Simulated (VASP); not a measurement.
Calculation: PBE GGA, VASP's PBE PAW potentials (set 64) (plane waves; VASP).

VASP input:

**POSCAR**
```
NaCl(110) slab
1.0
  4.0194993900   0.0000000000   0.0000000000
  0.0000000000   5.6844309018   0.0000000000
  0.0000000000   0.0000000000  27.1766664700
Na Cl
6 6
Direct
  0.0000000000   0.0000000000   0.3151220000
  0.5000000000   0.5000000000   0.3890730000
  0.0000000000   0.0000000000   0.4630240000
  0.5000000000   0.5000000000   0.5369760000
  0.0000000000   0.0000000000   0.6109270000
  0.5000000000   0.5000000000   0.6848780000
  0.5000000000   0.0000000000   0.3890730000
  0.0000000000   0.5000000000   0.3151220000
  0.5000000000   0.0000000000   0.5369760000
  0.0000000000   0.5000000000   0.4630240000
  0.5000000000   0.0000000000   0.6848780000
  0.0000000000   0.5000000000   0.6109270000
```

**KPOINTS**
```
K-points
0
Gamma
5 4 1
```

### INCAR
```
# general
SYSTEM = NaCl(110) slab
PREC   = Normal
ENCUT  = 400   # plane-wave cut-off (eV)
LREAL  = .False.   # projection in real space or not
LASPH  = .True.

# electronic loop
EDIFF  = 1E-5
NELM   = 100   # most electronic steps
NELMIN = 4
ALGO   = Normal

# smearing
ISMEAR = 0
SIGMA  = 0.05

# functional
GGA    = PE   # PBE

# ions
IBRION = 2   # conjugate gradients
NSW    = 50   # most ionic steps
ISIF   = 2
EDIFFG = -0.03   # ionic stop

# output
LWAVE  = .True.
LCHARG = .False.

# other
LDIPOL = .True.
IDIPOL = 3
DIPOL  = 0.5 0.5 0.5
```

POTCAR, in this order: Na_pv Cl (PBE.64 set). Program: vasp_std.

Output

OUTCAR:
```
 ion  position               nearest neighbor table
   1  0.000  0.000  0.315-
   2  0.500  0.500  0.389-
   3  0.000  0.000  0.463-
   4  0.500  0.500  0.537-
   5  0.000  0.000  0.611-
   6  0.500  0.500  0.685-
   7  0.500  0.000  0.389-
   8  0.000  0.500  0.315-
   9  0.500  0.000  0.537-
  10  0.000  0.500  0.463-
  11  0.500  0.000  0.685-
  12  0.000  0.500  0.611-
  LATTYP: Found a simple orthorhombic cell.
 ALAT       =     4.0194993900
 B/A-ratio  =     1.4142136496
 C/A-ratio  =     6.7612067656
 Subroutine PRICEL returns:
 Original cell was already a primitive cell.
 Subroutine GETGRP returns: Found  8 space group operations
The static configuration has the point symmetry C_2v.
 The point group associated with its full space group is D_2h.
The dynamic configuration has the point symmetry C_2v.
 Subroutine INISYM returns: Found  8 space group operations
 Subroutine IBZKPT returns following result:
...
```

File OSZICAR:
```
...
DAV:   6    -0.396811054971E+02   -0.56659E-05   -0.59088E-05   808   0.355E-02
   2 F= -.39681105E+02 E0= -.39681105E+02  d E =-.170932E-01
       N       E                     dE             d eps       ncg     rms          rms(c)
DAV:   1    -0.396494130878E+02    0.31687E-01   -0.27623E+01   940   0.188E+01    0.957E-01
DAV:   2    -0.397189916796E+02   -0.69579E-01   -0.71662E-01  1212   0.384E+00    0.361E-01
DAV:   3    -0.397185745810E+02    0.41710E-03   -0.14678E-02  1062   0.541E-01    0.293E-01
DAV:   4    -0.397181403050E+02    0.43428E-03   -0.27455E-03  1012   0.230E-01    0.162E-01
DAV:   5    -0.397181889271E+02   -0.48622E-04   -0.56068E-04  1122   0.116E-01    0.548E-02
DAV:   6    -0.397183110319E+02   -0.12210E-03   -0.55680E-04   990   0.111E-01    0.179E-02
DAV:   7    -0.397184214497E+02   -0.11042E-03   -0.18086E-04   964   0.504E-02    0.314E-02
DAV:   8    -0.397184784411E+02   -0.56991E-04   -0.10365E-05   680   0.156E-02    0.205E-02
DAV:   9    -0.397186326930E+02   -0.15425E-03   -0.75777E-05   846   0.303E-02    0.948E-03
DAV:  10    -0.397186363819E+02   -0.36890E-05   -0.74175E-06   678   0.124E-02
   3 F= -.39718636E+02 E0= -.39718636E+02  d E =-.546241E-01
       N       E                     dE             d eps       ncg     rms          rms(c)
DAV:   1    -0.394950024479E+02    0.22363E+00   -0.11624E+02  1046   0.410E+01    0.200E+00
DAV:   2    -0.397261131050E+02   -0.23111E+00   -0.24263E+00  1170   0.850E+00    0.787E-01
DAV:   3    -0.397226999627E+02    0.34131E-02   -0.40780E-02  1086   0.102E+00    0.628E-01
DAV:   4    -0.397206731919E+02    0.20268E-02   -0.98111E-03  1062   0.401E-01    0.347E-01
DAV:   5    -0.397208769619E+02   -0.20377E-03   -0.18765E-03  1104   0.221E-01    0.132E-01
DAV:   6    -0.397211775172E+02   -0.30056E-03   -0.19500E-03   992   0.197E-01    0.400E-02
DAV:   7    -0.397214740978E+02   -0.29658E-03   -0.56270E-04  1106   0.920E-02    0.504E-02
DAV:   8    -0.397216635232E+02   -0.18943E-03   -0.90332E-05   974   0.448E-02    0.254E-02
DAV:   9    -0.397219373549E+02   -0.27383E-03   -0.11095E-04   848   0.381E-02    0.845E-03
DAV:  10    -0.397220406343E+02   -0.10328E-03   -0.35821E-05   842   0.218E-02    0.721E-03
DAV:  11    -0.397221443565E+02   -0.10372E-03   -0.18802E-05   672   0.153E-02    0.581E-03
DAV:  12    -0.397222109207E+02   -0.66564E-04   -0.11639E-05   658   0.139E-02    0.296E-03
DAV:  13    -0.397222306024E+02   -0.19682E-04   -0.24257E-06   646   0.823E-03    0.180E-03
DAV:  14    -0.397222558155E+02   -0.25213E-04   -0.56380E-06   644   0.663E-03    0.166E-03
DAV:  15    -0.397222585292E+02   -0.27137E-05   -0.76011E-07   696   0.403E-03
   4 F= -.39722259E+02 E0= -.39722259E+02  d E =-.582462E-01
       N       E                     dE             d eps       ncg     rms          rms(c)
DAV:   1    -0.396752911049E+02    0.46965E-01   -0.25629E+01  1026   0.182E+01    0.856E-01
DAV:   2    -0.397344039503E+02   -0.59113E-01   -0.61865E-01  1184   0.351E+00    0.325E-01
DAV:   3    -0.397340786220E+02    0.32533E-03   -0.13904E-02  1050   0.538E-01    0.270E-01
DAV:   4    -0.397333763299E+02    0.70229E-03   -0.23342E-03  1070   0.207E-01    0.155E-01
DAV:   5    -0.397331511448E+02    0.22519E-03   -0.44779E-04  1128   0.976E-02    0.497E-02
DAV:   6    -0.397329924136E+02    0.15873E-03   -0.39667E-04  1032   0.915E-02    0.156E-02
DAV:   7    -0.397329901406E+02    0.22730E-05   -0.11889E-04  1016   0.433E-02    0.289E-02
DAV:   8    -0.397330020429E+02   -0.11902E-04   -0.10003E-05   654   0.160E-02    0.158E-02
DAV:   9    -0.397330455520E+02   -0.43509E-04   -0.35456E-05   840   0.238E-02    0.730E-03
DAV:  10    -0.397330547447E+02   -0.91927E-05   -0.52925E-06   640   0.116E-02
   5 F= -.39733055E+02 E0= -.39733055E+02  d E =-.690424E-01
       N       E                     dE             d eps       ncg     rms          rms(c)
DAV:   1    -0.397334744632E+02   -0.42891E-03   -0.40327E+00  1008   0.673E+00    0.265E-01
DAV:   2    -0.397406905824E+02   -0.72161E-02   -0.75230E-02  1100   0.121E+00    0.112E-01
DAV:   3    -0.397407392950E+02   -0.48713E-04   -0.21254E-03  1102   0.209E-01    0.924E-02
DAV:   4    -0.397406532920E+02    0.86003E-04   -0.23954E-04  1064   0.724E-02    0.572E-02
DAV:   5    -0.397406058459E+02    0.47446E-04   -0.85064E-05  1072   0.514E-02    0.219E-02
DAV:   6    -0.397405743752E+02    0.31471E-04   -0.89751E-05   918   0.509E-02    0.993E-03
DAV:   7    -0.397405770104E+02   -0.26353E-05   -0.51201E-05   838   0.299E-02
   6 F= -.39740577E+02 E0= -.39740577E+02  d E =-.752227E-02
       N       E                     dE             d eps       ncg     rms          rms(c)
DAV:   1    -0.397318627991E+02    0.87116E-02   -0.76830E+00  1006   0.933E+00    0.380E-01
DAV:   2    -0.397461390662E+02   -0.14276E-01   -0.14975E-01  1110   0.169E+00    0.148E-01
DAV:   3    -0.397462156396E+02   -0.76573E-04   -0.42916E-03  1102   0.296E-01    0.124E-01
DAV:   4    -0.397460424479E+02    0.17319E-03   -0.46123E-04  1094   0.105E-01    0.767E-02
DAV:   5    -0.397459303716E+02    0.11208E-03   -0.16453E-04  1062   0.786E-02    0.303E-02
DAV:   6    -0.397458696414E+02    0.60730E-04   -0.21323E-04  1086   0.802E-02    0.152E-02
DAV:   7    -0.397458773844E+02   -0.77430E-05   -0.11265E-04   840   0.401E-02    0.227E-02
DAV:   8    -0.397458774931E+02   -0.10864E-06   -0.38364E-06   688   0.107E-02
   7 F= -.39745877E+02 E0= -.39745877E+02  d E =-.128227E-01
       N       E                     dE             d eps       ncg     rms          rms(c)
DAV:   1    -0.397444379823E+02    0.14394E-02   -0.11075E+00  1016   0.352E+00    0.149E-01
DAV:   2    -0.397463718590E+02   -0.19339E-02   -0.20252E-02  1114   0.630E-01    0.552E-02
DAV:   3    -0.397463777125E+02   -0.58536E-05   -0.56010E-04  1070   0.108E-01    0.454E-02
DAV:   4    -0.397463521327E+02    0.25580E-04   -0.63300E-05   974   0.369E-02    0.276E-02
DAV:   5    -0.397463390472E+02    0.13086E-04   -0.18709E-05   762   0.265E-02    0.106E-02
DAV:   6    -0.397463307099E+02    0.83373E-05   -0.30299E-05   824   0.306E-02
   8 F= -.39746331E+02 E0= -.39746331E+02  d E =-.132760E-01
       N       E                     dE             d eps       ncg     rms          rms(c)
DAV:   1    -0.397448790582E+02    0.14600E-02   -0.15896E+00   932   0.526E+00    0.332E-01
DAV:   2    -0.397490304310E+02   -0.41514E-02   -0.44574E-02  1076   0.108E+00    0.141E-01
DAV:   3    -0.397489923824E+02    0.38049E-04   -0.99286E-04  1054   0.184E-01    0.108E-01
DAV:   4    -0.397489240287E+02    0.68354E-04   -0.18816E-04  1014   0.580E-02    0.653E-02
DAV:   5    -0.397489194835E+02    0.45452E-05   -0.38736E-05   904   0.250E-02
   9 F= -.39748919E+02 E0= -.39748919E+02  d E =-.258877E-02
       N       E                     dE             d eps       ncg     rms          rms(c)
DAV:   1    -0.397155094229E+02    0.33415E-01   -0.14309E+01   940   0.159E+01    0.985E-01
DAV:   2    -0.397541116956E+02   -0.38602E-01   -0.41352E-01  1116   0.327E+00    0.429E-01
DAV:   3    -0.397537173437E+02    0.39435E-03   -0.85379E-03  1026   0.528E-01    0.330E-01
DAV:   4    -0.397531614893E+02    0.55585E-03   -0.15644E-03   978   0.173E-01    0.204E-01
DAV:   5    -0.397531314643E+02    0.30025E-04   -0.34951E-04  1050   0.762E-02    0.979E-02
DAV:   6    -0.397531375512E+02   -0.60870E-05   -0.28436E-04   936   0.699E-02    0.360E-02
DAV:   7    -0.397531870145E+02   -0.49463E-04   -0.54580E-05   870   0.322E-02    0.114E-02
DAV:   8    -0.397532112485E+02   -0.24234E-04   -0.97912E-06   656   0.133E-02    0.619E-03
DAV:   9    -0.397532384942E+02   -0.27246E-04   -0.56314E-06   646   0.987E-03    0.440E-03
DAV:  10    -0.397533033464E+02   -0.64852E-04   -0.25578E-05   708   0.164E-02    0.651E-03
DAV:  11    -0.397533051341E+02   -0.17877E-05   -0.31053E-06   704   0.871E-03
  10 F= -.39753305E+02 E0= -.39753305E+02  d E =-.697442E-02
```

File OUTCAR:
```
------------------------ aborting loop because EDIFF is reached ----------------------------------------
  FORCE on cell =-STRESS in cart. coord.  units (eV):
  Direction    XX          YY          ZZ          XY          YZ          ZX
  --------------------------------------------------------------------------------------
  Total        1.2586377     -3.0409972     -0.4092541      0.0000000      0.0000000      0.0000000
  in kB        3.2475524     -7.8464183     -1.0559624      0.0000000      0.0000000      0.0000000
  external PRESSURE =      -1.8849427 kB  Pullay stress =       0.0000000 kB
  volume of cell :      620.95
      direct lattice vectors                 reciprocal lattice vectors
     4.019499390  0.000000000  0.000000000     0.248787200  0.000000000  0.000000000
     0.000000000  5.684430902  0.000000000     0.000000000  0.175919106  0.000000000
     0.000000000  0.000000000 27.176666470     0.000000000  0.000000000  0.036796272
 POSITION                                       TOTAL-FORCE (eV/Angst)
 -----------------------------------------------------------------------------------
      0.00000      0.00000      8.73921         0.000000      0.000000     -0.003661
      2.00975      2.84222     10.44498         0.000000      0.000000      0.001585
      0.00000      0.00000     12.62479         0.000000      0.000000      0.021333
      2.00975      2.84222     14.55187         0.000000      0.000000     -0.021333
      0.00000      0.00000     16.73168         0.000000      0.000000     -0.001585
      2.00975      2.84222     18.43746         0.000000      0.000000      0.003661
      2.00975      0.00000     10.56064         0.000000      0.000000      0.017705
      0.00000      2.84222      8.53746         0.000000      0.000000     -0.008354
      2.00975      0.00000     14.61584         0.000000      0.000000     -0.001972
      0.00000      2.84222     12.56082         0.000000      0.000000      0.001972
      2.00975      0.00000     18.63920         0.000000      0.000000      0.008354
      0.00000      2.84222     16.61603         0.000000      0.000000     -0.017705
 -----------------------------------------------------------------------------------
    total drift:                               -0.000000      0.000000     -0.000000
  FREE ENERGIE OF THE ION-ELECTRON SYSTEM (eV)
  ---------------------------------------------------
  free  energy   TOTEN  =       -39.7533051341 eV

  energy  without entropy=      -39.7533051341  energy(sigma->0) =      -39.75330513

 reached required accuracy - stopping structural energy minimisation
```
(Selected blocks of OUTCAR.)

### CONTCAR
```
NaCl(110) slab
   1.00000000000000
     4.0194993900000000    0.0000000000000000    0.0000000000000000
     0.0000000000000000    5.6844309017999999    0.0000000000000000
     0.0000000000000000    0.0000000000000000   27.1766664700000007
  Na              Cl
     6     6
Direct
     0.0000000000000000    0.0000000000000000    0.3215702814491338
     0.5000000000000000    0.5000000000000000    0.3843363905268656
     0.0000000000000000    0.0000000000000000    0.4645453798233641
     0.5000000000000000    0.5000000000000000    0.5354546201766358
     0.0000000000000000    0.0000000000000000    0.6156636094731344
     0.5000000000000000    0.5000000000000000    0.6784297185508662
     0.5000000000000000    0.0000000000000000    0.3885920654126793
     0.0000000000000000    0.5000000000000000    0.3141468330405770
     0.5000000000000000    0.0000000000000000    0.5378085502965169
     0.0000000000000000    0.5000000000000000    0.4621914497034832
     0.5000000000000000    0.0000000000000000    0.6858531669594231
     0.0000000000000000    0.5000000000000000    0.6114079345873207
```

### OUTCAR
```
 val. band max:       -3.6307140773   @ k =   0.0000   0.0000   0.0000

 cond. band min:       0.6611637930   @ k =   0.0000   0.0000   0.0000


 Fermi energy:        -3.3112957252

 k-point     1 :       0.0000    0.0000    0.0000
  band No.  band energies     occupation
      1     -25.6376      2.00000
      2     -25.6376      2.00000
      3     -25.6252      2.00000
      4     -25.6252      2.00000
      5     -25.5705      2.00000
      6     -25.5704      2.00000
      7     -25.0706      2.00000
      8     -25.0674      2.00000
      9     -25.0661      2.00000
     10     -25.0637      2.00000
     11     -25.0597      2.00000
     12     -25.0563      2.00000
     13     -24.8100      2.00000
     14     -24.8100      2.00000
     15     -24.7876      2.00000
     16     -24.7875      2.00000
     17     -24.7823      2.00000
     18     -24.7822      2.00000
     19     -16.7972      2.00000
     20     -16.7576      2.00000
     21     -16.4716      2.00000
     22     -16.3376      2.00000
     23     -15.8557      2.00000
     24     -15.8549      2.00000
     25      -5.6468      2.00000
     26      -5.4911      2.00000
     27      -5.4256      2.00000
     28      -5.3930      2.00000
     29      -5.0551      2.00000
     30      -4.9237      2.00000
     31      -4.7782      2.00000
     32      -4.7607      2.00000
     33      -4.7220      2.00000
     34      -4.4574      2.00000
     35      -4.3813      2.00000
     36      -4.2271      2.00000
     37      -4.1648      2.00000
     38      -4.1423      2.00000
     39      -4.1421      2.00000
     40      -4.0495      2.00000
     41      -3.6308      2.00000
     42      -3.6307      2.00000
     43       0.6612      0.00000
     44       0.8957      0.00000
     45       1.8399      0.00000
     46       2.6805      0.00000
     47       2.7402      0.00000
     48       3.3141      0.00000
     49       3.5675      0.00000
     50       3.6874      0.00000

...
```

The cell is a thin slab with vacuum, built from NaCl (rock salt): (110) face.
